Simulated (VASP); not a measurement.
These are PBE GGA, VASP's PBE PAW potentials (set 64) (plane waves; VASP 6.6.1) values and carry that method's errors.

Input for VASP

KPOINTS:
```
Automatic mesh
0
Gamma
 8 8 8
0 0 0
```

**POSCAR**
```
NaCl
1
    0.0425918352     2.8394556795     2.8394556795
    2.8820475147     0.0000000000     2.8820475147
    2.8394556795     2.8394556795     0.0425918352
Na Cl
1 1
Direct
  0.0000000000   0.0000000000   0.0000000000
  0.5000000000   0.5000000000   0.5000000000
```

### INCAR
```
SYSTEM  =  NaCl
PREC  =  Accurate; ENCUT  =  480; LREAL  =  F
LASPH  =  T
EDIFF  =  1E-7; NELM  =  100; ALGO  =  Normal
ISMEAR  =  0; SIGMA  =  0.05
GGA  =  PE
ISIF  =  2
LWAVE  =  F; LCHARG  =  F
```

POTCAR, in this order: Na_pv Cl (PBE.64 set). Program: vasp_std.

**Question.** Predict the energy per atom (σ→0), band gap (on the k-mesh).

**Answer.** 
| Item | Result |
|---|---|
| energy per atom (σ→0) | -3.388 eV/atom |
| band gap (on the k-mesh) | 4.97 eV |

OSZICAR:
```
...
DAV:   9    -0.677546524626E+01    0.53661E-04   -0.19841E-04  2569   0.137E-01    0.136E-01
DAV:  10    -0.677562361355E+01   -0.15837E-03   -0.33520E-04  2204   0.161E-01    0.512E-02
DAV:  11    -0.677561575950E+01    0.78540E-05   -0.18748E-05  2453   0.430E-02    0.101E-02
DAV:  12    -0.677561617380E+01   -0.41429E-06   -0.16090E-06  2225   0.136E-02    0.122E-03
DAV:  13    -0.677561659895E+01   -0.42516E-06   -0.24552E-07  2234   0.381E-03    0.193E-03
DAV:  14    -0.677561645165E+01    0.14730E-06   -0.26007E-08  1441   0.103E-03    0.424E-04
DAV:  15    -0.677561645448E+01   -0.28247E-08   -0.13070E-09  1207   0.445E-04
   1 F= -.67756165E+01 E0= -.67756165E+01  d E =-.115465E-10
```

The compound is NaCl in the rock salt structure. This cell was strained or had an atom moved on purpose.
